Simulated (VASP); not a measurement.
Here is the system:

```yaml
crystal:
  lattice:
    - [4.48680, 2.48007, 2.48007]
    - [2.48007, 4.48680, 2.48007]
    - [2.48007, 2.48007, 4.48680]
  atoms:
    - { symbol: Fe, position: [0.00000, 0.00000, 0.00000], spin: 4.0 }
    - { symbol: Fe, position: [0.50000, 0.50000, 0.50000], spin: -4.0 }
    - { symbol: O, position: [0.25000, 0.25000, 0.25000] }
    - { symbol: O, position: [0.75000, 0.75000, 0.75000] }
```

These are PBE GGA with D3 dispersion (Becke-Johnson damping), VASP's PBE PAW potentials (set 64) (plane waves; VASP) values and carry that method's errors. Numerical set-up: 520 eV cut-off, 11×11×11 Γ-centred mesh, first-order Methfessel-Paxton smearing of 0.10 eV, potentials Fe O.

Question: What does the run give for the cell moment, energy per atom (σ→0), band gap (on the k-mesh) with the smallest direct gap where there is one?

Answer: 
```json
{
  "band gap (on the k-mesh)": "none (metal, semimetal or under 0.01 eV)",
  "cell_moment": "0.00 μB",
  "energy per atom (σ→0)": "-742.5 kJ/mol of atoms"
}
```

Question: Give the moment on each site (PAW-sphere projection).

Answer: 
| site | moment (μB) |
|---|---|
| Fe1 | 3.38 |
| Fe2 | -3.38 |
| O3 | 0.00 |
| O4 | 0.00 |

The compound is FeO in the rock salt, AFM-II order structure. It was relaxed first, which changed the volume by -6 %. The start is the result of an earlier pass.
